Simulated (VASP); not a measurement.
Computed with PBE GGA, VASP's PBE PAW potentials (set 64) (plane waves; VASP).

A VASP calculation is set up with these files.

### INCAR
```
SYSTEM = Si
PREC = Accurate; ENCUT = 480; LREAL = .FALSE.
LASPH = .TRUE.
EDIFF = 1E-7; NELM = 100; ALGO = Normal
ISMEAR = 0; SIGMA = 0.05
GGA = PE
ISIF = 2
LWAVE = .FALSE.; LCHARG = .FALSE.
```

### KPOINTS
```
Automatic mesh
0
Gamma
8 8 8
0 0 0
```

File POSCAR:
```
Si
1
    0.0000000000     2.7342071091     2.7342071091
    2.7342071091     0.0000000000     2.7342071091
    2.7342071091     2.7342071091     0.0000000000
Si
2
Direct
 -0.0045717093   0.0045717093  -0.0045717093
  0.2500000000   0.2500000000   0.2500000000
```

POTCAR, in this order: Si (PBE.64 set). Program: vasp_std.

Output of the run:

File OSZICAR:
```
       N       E                     dE             d eps       ncg     rms          rms(c)
DAV:   1     0.616611975958E+01    0.61661E+01   -0.31527E+03  1520   0.724E+02
DAV:   2    -0.107598966955E+02   -0.16926E+02   -0.16040E+02  2224   0.787E+01
DAV:   3    -0.110098822124E+02   -0.24999E+00   -0.24708E+00  1968   0.117E+01
DAV:   4    -0.110110637258E+02   -0.11815E-02   -0.11815E-02  2448   0.892E-01
DAV:   5    -0.110110652761E+02   -0.15503E-05   -0.15504E-05  1984   0.231E-02    0.475E+00
DAV:   6    -0.108945424531E+02    0.11652E+00   -0.75965E-02  1832   0.144E+00    0.290E+00
DAV:   7    -0.108406621485E+02    0.53880E-01   -0.14614E-01  1888   0.213E+00    0.175E-01
DAV:   8    -0.108417754851E+02   -0.11133E-02   -0.38732E-03  1752   0.471E-01    0.739E-02
DAV:   9    -0.108419739517E+02   -0.19847E-03   -0.19519E-04  2184   0.110E-01    0.558E-02
DAV:  10    -0.108420006464E+02   -0.26695E-04   -0.31740E-05  1768   0.420E-02    0.872E-03
DAV:  11    -0.108420004066E+02    0.23980E-06   -0.59998E-07  2440   0.548E-03    0.219E-03
DAV:  12    -0.108420007623E+02   -0.35564E-06   -0.56417E-07  1744   0.597E-03    0.584E-04
DAV:  13    -0.108420007605E+02    0.17344E-08   -0.26062E-09  1224   0.433E-04
   1 F= -.10842001E+02 E0= -.10842001E+02  d E =-.470173E-13
```

**OUTCAR**
```
------------------------ aborting loop because EDIFF is reached ----------------------------------------
  FORCE on cell =-STRESS in cart. coord.  units (eV):
  Direction    XX          YY          ZZ          XY          YZ          ZX
  --------------------------------------------------------------------------------------
  Total        0.0116423      0.0020389      0.0116423      0.0000000      0.0000000     -0.2253479
  in kB        0.4562736      0.0799057      0.4562736      0.0000000      0.0000000     -8.8316114
  external PRESSURE =       0.3308176 kB  Pullay stress =       0.0000000 kB
  volume of cell :       40.88
      direct lattice vectors                 reciprocal lattice vectors
     0.000000000  2.734207109  2.734207109    -0.182868371  0.182868371  0.182868371
     2.734207109  0.000000000  2.734207109     0.182868371 -0.182868371  0.182868371
     2.734207109  2.734207109  0.000000000     0.182868371  0.182868371 -0.182868371
 POSITION                                       TOTAL-FORCE (eV/Angst)
 -----------------------------------------------------------------------------------
      2.73421      5.44341      2.73421         0.000000      0.326316      0.000000
      1.36710      1.36710      1.36710         0.000000     -0.326316      0.000000
 -----------------------------------------------------------------------------------
    total drift:                               -0.000000      0.000000     -0.000000
  FREE ENERGIE OF THE ION-ELECTRON SYSTEM (eV)
  ---------------------------------------------------
  free  energy   TOTEN  =       -10.8420007605 eV

  energy  without entropy=      -10.8420007605  energy(sigma->0) =      -10.84200076
```
(Selected blocks of OUTCAR.)

### OUTCAR
```
 val. band max:        5.7389253529   @ k =   0.0000   0.0000   0.0000

 cond. band min:       6.2643620809   @ k =   0.3750   0.0000   0.3750


 Fermi energy:         5.9674086203

 k-point     1 :       0.0000    0.0000    0.0000
  band No.  band energies     occupation
      1      -6.1975      2.00000
      2       5.4997      2.00000
      3       5.6208      2.00000
      4       5.7389      2.00000
      5       8.1042      0.00000
      6       8.1731      0.00000
      7       8.2466      0.00000
      8       8.7545      0.00000

 k-point     2 :       0.1250    0.0000    0.0000
  band No.  band energies     occupation
      1      -5.9962      2.00000
      2       3.9749      2.00000
      3       5.2985      2.00000
      4       5.4374      2.00000
      5       8.0901      0.00000
      6       8.5357      0.00000
      7       8.6306      0.00000
      8      10.1393      0.00000

 k-point     3 :       0.0000    0.1250    0.0000
  band No.  band energies     occupation
      1      -5.9979      2.00000
      2       4.0777      2.00000
      3       5.2344      2.00000
      4       5.3805      2.00000
      5       8.0315      0.00000
      6       8.5505      0.00000
      7       8.6479      0.00000
      8      10.1674      0.00000

 k-point     4 :       0.2500    0.0000    0.0000
  band No.  band energies     occupation
      1      -5.4085      2.00000
      2       1.6895      2.00000
      3       4.8311      2.00000
      4       4.9581      2.00000
      5       7.6004      0.00000
      6       9.0596      0.00000
      7       9.1900      0.00000
      8      12.3522      0.00000

 k-point     5 :       0.0000    0.2500    0.0000
  band No.  band energies     occupation
      1      -5.4167      2.00000
      2       1.7741      2.00000
      3       4.7880      2.00000
      4       4.9200      2.00000
      5       7.5559      0.00000
      6       9.0271      0.00000
      7       9.1589      0.00000
...
```

The compound is Si in the diamond structure. This cell was strained or had an atom moved on purpose.
